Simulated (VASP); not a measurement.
# LaTiO3 in VASP: single point with r2SCAN

Aim: the single point of LaTiO3 with r2SCAN.

Everything below comes from runs of VASP 6.6.1. Logs are shortened: lines on timing, memory, paths and dates and some standing lists are left out, and cuts for length are marked.

### 1 Starting point

The cell holds a slab with vacuum, 10 atoms: a = 3.879 Å, b = 4.005 Å, c = 19.260 Å, α = 90.00°, β = 90.00°, γ = 89.91°.

The cell was built by a generator and needn't be a form met in nature.

### 2 Single point, r2SCAN

Contents of POSCAR:

```
LaTiO3
1.0
   -3.8794060000      0.0000000000      0.0000000000
   -0.0061950000      4.0051970000      0.0000000000
    0.0000000000      0.0000000000    -19.2597000000
O Ti La
6 2 2
Direct
    0.5151370000      0.0068440000      0.8499250000
    0.5406490000      0.9331530000      0.6436920000
    0.9622100000      0.4635000000      0.8549640000
    0.9760970000      0.5159830000      0.6448720000
    0.5373140000      0.4539630000      0.9598160000
    0.4499860000      0.5207410000      0.7496200000
    0.4900700000      0.4930010000      0.8435510000
    0.4793110000      0.4905500000      0.6409410000
    0.9796160000      0.0322920000      0.9399960000
    0.9616600000      0.0340840000      0.7422920000
```

Contents of INCAR.step1:

```
PREC = Accurate ; ENCUT = 520
ISMEAR = 0 ; SIGMA = 0.1
LREAL = F ; LASPH = T
NELM = 100 ; LMAXMIX = 6
NBANDS = 52 ; GGA = PE
ALGO = Normal ; EDIFF = 1E-4
LWAVE = T ; LCHARG = F
```

Contents of INCAR.step2:

```
PREC = Accurate ; ENCUT = 520
EDIFF = 1E-6 ; ISMEAR = -1
SIGMA = 0.1 ; LREAL = F
LASPH = T ; NELM = 100
ALGO = Normal ; ISIF = 2
LWAVE = F ; LCHARG = F
LMAXMIX = 6 ; METAGGA = R2SCAN
LMIXTAU = T ; LORBIT = 11
NBANDS = 52 ; ISTART = 1
```

Contents of KPOINTS:

```
Automatic mesh
0
Gamma
  5 5 1
  0.5 0 0
```

Potentials or basis: VASP PAW PBE potentials, release 64 (O, Ti_sv, La).

On the command line:

```bash
$ cat potpaw_PBE.64/O/POTCAR potpaw_PBE.64/Ti_sv/POTCAR potpaw_PBE.64/La/POTCAR > POTCAR
$ cp INCAR.step1 INCAR
$ mpirun -np 1 vasp_std > vasp.out
$ cp INCAR.step2 INCAR
$ mpirun -np 1 vasp_std > vasp.out
```

OUTCAR:

```text
PREC = Accurate
   ENCUT = 520
   EDIFF = 1E-6
   ISMEAR = -1
   LREAL = F
   LASPH = T
   NELM = 100
   ISIF = 2
   METAGGA = R2SCAN
   LORBIT = 11
   ISTART = 1

 ion  position               nearest neighbor table
   1  0.515  0.007  0.850-   7 1.95   7 2.06   9 2.50  10 2.70   9 2.71
   2  0.541  0.933  0.644-   8 1.79   8 2.25  10 2.54
   3  0.962  0.464  0.855-   7 1.85   7 2.06   9 2.38  10 2.77   9 2.81
   4  0.976  0.516  0.645-   8 1.93   8 1.96  10 2.69  10 2.80
   5  0.537  0.454  0.960-   7 2.25   9 2.44   9 2.77
   6  0.450  0.521  0.750-   7 1.82   8 2.10  10 2.72  10 2.78  10 2.80
   7  0.490  0.493  0.844-   6 1.82   3 1.85   1 1.95   3 2.06   1 2.06   5 2.25   9 3.23  10 3.24
                             9 3.28
   8  0.479  0.491  0.641-   2 1.79   4 1.93   4 1.96   6 2.10   2 2.25  10 3.26
   9  0.980  0.032  0.940-   3 2.38   5 2.44   1 2.50   1 2.71   5 2.77   3 2.81   7 3.23   7 3.28

  10  0.962  0.034  0.742-   2 2.54   4 2.69   1 2.70   6 2.72   3 2.77   6 2.78   6 2.80   4 2.80
                             7 3.24   8 3.26

  LATTYP: Found a simple monoclinic cell.
 ALAT       =     3.8794060000
 B/A-ratio  =     4.9646002507
 C/A-ratio  =     1.0324265599
 COS(beta)  =    -0.0015467385

  Lattice vectors:

 A1 = (  -3.8794060000,   0.0000000000,   0.0000000000)
 A2 = (   0.0000000000,   0.0000000000, -19.2597000000)
 A3 = (   0.0061950000,  -4.0051970000,   0.0000000000)

Analysis of symmetry for initial positions (statically):
=====================================================================
 Subroutine PRICEL returns:
 Original cell was already a primitive cell.

 Routine SETGRP: Setting up the symmetry group for a
 simple monoclinic supercell.

 Subroutine GETGRP returns: Found  1 space group operations
 (whereof  1 operations were pure point group operations)
 out of a pool of  4 trial point group operations.

The static configuration has the point symmetry C_1 .

Analysis of symmetry for dynamics (positions and initial velocities):
=====================================================================
 Subroutine PRICEL returns:
 Original cell was already a primitive cell.

 Routine SETGRP: Setting up the symmetry group for a
 simple monoclinic supercell.

 Subroutine GETGRP returns: Found  1 space group operations
 (whereof  1 operations were pure point group operations)
 out of a pool of  4 trial point group operations.

The dynamic configuration has the point symmetry C_1 .

 Subroutine INISYM returns: Found  1 space group operations
 (whereof  1 operations are pure point group operations),
 and found     1 'primitive' translations

----------------------------------------------------------------------------------------

                                     Primitive cell

  volume of cell :     299.2531

  direct lattice vectors                    reciprocal lattice vectors
    -3.879406000  0.000000000  0.000000000    -0.257771422 -0.000398705  0.000000000
    -0.006195000  4.005197000  0.000000000     0.000000000  0.249675609  0.000000000
     0.000000000  0.000000000-19.259700000     0.000000000  0.000000000 -0.051921889

  length of vectors
     3.879406000  4.005201791 19.259700000     0.257771730  0.249675609  0.051921889

  position of ions in fractional coordinates (direct lattice)
     0.515137000  0.006844000  0.849925000
     0.540649000  0.933153000  0.643692000
     0.962210000  0.463500000  0.854964000
     0.976097000  0.515983000  0.644872000
     0.537314000  0.453963000  0.959816000
     0.449986000  0.520741000  0.749620000
     0.490070000  0.493001000  0.843551000
     0.479311000  0.490550000  0.640941000
     0.979616000  0.032292000  0.939996000
     0.961660000  0.034084000  0.742292000

  ion indices of the primitive-cell ions
   primitive index   ion index
                 1           1
[... 27 lines left out ...]

  Shift w.r.t. Gamma in fractional coordinates (k-lattice)
     0.500000000  0.000000000  0.000000000

 Subroutine IBZKPT returns following result:
 ===========================================

 Found     13 irreducible k-points:

 Following reciprocal coordinates:
            Coordinates               Weight
  0.100000  0.000000  0.000000      2.000000
  0.300000 -0.000000  0.000000      2.000000
  0.500000  0.000000  0.000000      1.000000
  0.100000  0.200000  0.000000      2.000000
  0.300000  0.200000  0.000000      2.000000
  0.500000  0.200000  0.000000      2.000000
 -0.300000  0.200000  0.000000      2.000000
 -0.100000  0.200000  0.000000      2.000000
  0.100000  0.400000  0.000000      2.000000
  0.300000  0.400000  0.000000      2.000000
  0.500000  0.400000  0.000000      2.000000
 -0.300000  0.400000  0.000000      2.000000
 -0.100000  0.400000  0.000000      2.000000
   k-points           NKPTS =     13   k-points in BZ     NKDIM =     13   number of bands    NBANDS=     52
   number of dos      NEDOS =    301   number of ions     NIONS =     10
   total plane-waves  NPLWV = 129600
   dimension x,y,z NGX =    30 NGY =   30 NGZ =  144
   dimension x,y,z NGXF=    60 NGYF=   60 NGZF=  288
   ions per type =               6   2   2
   NGX,Y,Z   is equivalent  to a cutoff of  12.86, 12.45, 12.43 a.u.
   NGXF,Y,Z  is equivalent  to a cutoff of  25.71, 24.90, 24.86 a.u.
 SYSTEM =  unknown system
   PREC   = accura    normal or accurate (medium, high low for compatibility)
   ISTART =      1    job   : 0-new  1-cont  2-samecut
   ICHARG =      0    charge: 1-file 2-atom 10-const
   ISPIN  =      1    spin polarized calculation?
   LNONCOLLINEAR =      F non collinear calculations
   LSORBIT =      F    spin-orbit coupling
   LASPH  =      T    aspherical Exc in radial PAW
   ENCUT  =  520.0 eV  38.22 Ry    6.18 a.u.   7.21  7.45 35.81*2*pi/ulx,y,z
   NELM   =    100;   NELMIN=  2; NELMDL=  0     # of ELM steps
   EDIFF  = 0.1E-05   stopping-criterion for ELM
   LREAL  =      F    real-space projection
   EDIFFG = 0.1E-04   stopping-criterion for IOM
   NSW    =      0    number of steps for IOM
   IBRION =     -1    ionic relax: 0-MD 1-quasi-New 2-CG
   NFREE  =      0    steps in history (QN), initial steepest desc. (CG)
   ISIF   =      2    stress and relaxation
   ISYM   =      2    0-nonsym 1-usesym 2-fastsym
   POTIM  = 0.5000    time-step for ionic-motion
   TEBEG  =    0.0;   TEEND  =   0.0 temperature during run
   PSTRESS=    0.0 pullay stress
   NELECT =      82.0000    total number of electrons
   NUPDOWN=      -1.0000    fix difference up-down
   EMIN   =  10.00;   EMAX   =-10.00  energy-range for DOS
   EFERMI =   0.00;   METHOD = LEGACY
   ISMEAR =    -1;   SIGMA  =   0.10  broadening in eV -4-tet -1-fermi 0-gaus
   EFERMI_NEDOS =   21; number of points for ismear=-14 and -15
   IALGO  =     38    algorithm
   IMIX   =      4    mixing-type and parameters
     AMIX     =   0.40;   BMIX     =  1.00
     AMIX_MAG =   1.60;   BMIX_MAG =  1.00
  volume/ion in A,a.u.               =      29.93       201.95
  Fermi-wavevector in a.u.,A,eV,Ry     =   1.063326  2.009395 15.383603  1.130663
  Thomas-Fermi vector in A             =   2.198807
   LORBIT       =     11    0 simple, 1 ext, 2 COOP (PROOUT), +10 PAW based schemes
   METAGGA = R2SCAN    functional components
   LHFCALC =     F    Hartree Fock is set to
   AEXX    =    0.0000 exact exchange contribution
   IVDW    =     0    specifies the selected vdW correction
   LEPSILON=     F    determine dielectric tensor
   LRPA    =     F    only Hartree local field effects (RPA)
 non-spin polarized calculation
  energy-cutoff  :      520.00
  volume of cell :      299.25
 maximum number of plane-waves:      8097
 NGX is ok and might be reduce to    30
   NGX = 15   NGY = 15   NGZ = 71

 number of electron      81.9999996 magnetization

 Free energy of the ion-electron system (eV)
  ---------------------------------------------------
  ext. energy  EPLUGINS =         0.00000000
  ---------------------------------------------------
  free energy    TOTEN  =      -152.12642770 eV

  energy without entropy =     -151.97029157  energy(sigma->0) =     -152.04835963

 E-fermi :   3.2690     XC(G=0):  -5.9089

 val. band max:        3.2656937155   @ k =   0.3000   0.2000   0.0000
 cond. band min:       3.2860756733   @ k =  -0.3000   0.2000   0.0000
 fundamental gap:      0.0203819578
 Fermi energy:         3.2689874609

 k-point     1 :       0.1000    0.0000    0.0000
  band No.  band energies     occupation
      1     -57.5428      2.00000
      2     -57.5343      2.00000
      3     -33.0299      2.00000
      4     -32.9213      2.00000
      5     -32.8701      2.00000
      6     -32.7960      2.00000
[... 704 lines left out ...]
     51       4.4452      0.00002
     52       4.5513      0.00001

------------------------ aborting loop because EDIFF is reached ----------------------------------------

  FORCE on cell =-STRESS in cart. coord.  units (eV):
  Direction    XX          YY          ZZ          XY          YZ          ZX
  --------------------------------------------------------------------------------------
  -------------------------------------------------------------------------------------
  Total       -0.5515868     -4.6039697     -1.1119253      0.1965780      2.3304022     -0.1709304
  in kB       -2.9531523    -24.6492897     -5.9531602      1.0524633     12.4767891     -0.9151478
  external PRESSURE =     -11.1852008 kB  Pullay stress =       0.0000000 kB

 VOLUME and BASIS-vectors are now :
 -----------------------------------------------------------------------------
  energy-cutoff  :      520.00
  volume of cell :      299.25
      direct lattice vectors                 reciprocal lattice vectors
    -3.879406000  0.000000000  0.000000000    -0.257771422 -0.000398705  0.000000000
    -0.006195000  4.005197000  0.000000000     0.000000000  0.249675609  0.000000000
     0.000000000  0.000000000-19.259700000     0.000000000  0.000000000 -0.051921889

 POSITION                                       TOTAL-FORCE (eV/Angst)
 -----------------------------------------------------------------------------------
     -1.99847      0.02741    -16.36930         0.713789     -1.256743      0.229891
     -2.10318      3.73746    -12.39731         1.133867      3.649715     -0.284411
     -3.73567      1.85641    -16.46635        -2.713419      0.857988      0.717353
     -3.78987      2.06661    -12.42004        -1.188360     -1.895419     -0.223948
     -2.08727      1.81821    -18.48577         0.401508     -0.187260      0.337544
     -1.74890      2.08567    -14.43746        -0.167851     -0.801641      2.358761
     -1.90423      1.97457    -16.24654         1.380890      0.782521     -2.993299
     -1.86248      1.96475    -12.34433         0.253642     -0.642090     -1.596406
     -3.80053      0.12934    -18.10404         0.175099     -0.023430     -0.283871
     -3.73088      0.13651    -14.29632         0.010836     -0.483643      1.738385
 -----------------------------------------------------------------------------------
    total drift:                               -0.000794     -0.009393     -0.009006

  FREE ENERGIE OF THE ION-ELECTRON SYSTEM (eV)
  ---------------------------------------------------
  free  energy   TOTEN  =      -152.1264276977 eV

  energy  without entropy=     -151.9702915713  energy(sigma->0) =     -152.04835963

 total charge

# of ion       s       p       d       f       tot
--------------------------------------------------
    1        1.566   3.518   0.000   0.000   5.084
    2        1.576   3.479   0.000   0.000   5.055
    3        1.573   3.544   0.000   0.000   5.118
    4        1.574   3.484   0.000   0.000   5.058
    5        1.560   3.392   0.000   0.000   4.952
    6        1.571   3.511   0.000   0.000   5.082
    7        2.213   6.281   1.963   0.000  10.457
    8        2.185   6.220   1.891   0.000  10.296
    9        1.983   5.690   0.561   0.227   8.460
   10        1.973   5.700   0.512   0.235   8.420
--------------------------------------------------
tot         17.775  44.818   4.927   0.462  67.982
```

Wall time 22 min (1 thread of Intel Xeon 6975P-C (Granite Rapids), shared host); peak memory 0.48 GiB.

Results:

```yaml
Free_energy: -152.1264 eV
Largest_force: 3.832 eV/Å
Band_gap_on_the_k_mesh: none (metal or under the smearing width)
Valence_electrons_inside_the_program's_atomic_spheres: O 5.08, 5.05, 5.12, 5.06, 4.95; Ti 10.46, 10.30; La 8.46, 8.42
```

Forces on the atoms (eV/Å):
```
O    0.714 -1.257  0.230
O    1.134  3.650 -0.284
O   -2.713  0.858  0.717
O   -1.188 -1.895 -0.224
O    0.402 -0.187  0.338
O   -0.168 -0.802  2.359
Ti   1.381  0.783 -2.993
Ti   0.254 -0.642 -1.596
La   0.175 -0.023 -0.284
La   0.011 -0.484  1.738
```

Caveat: the PAW data sets were made with another functional, which shifts forces and pressure a little; semilocal functionals often make such compounds metallic where correlation or magnetic order opens a gap, which also shifts bond lengths. The run has no spin-orbit coupling, so splittings on La are missing.
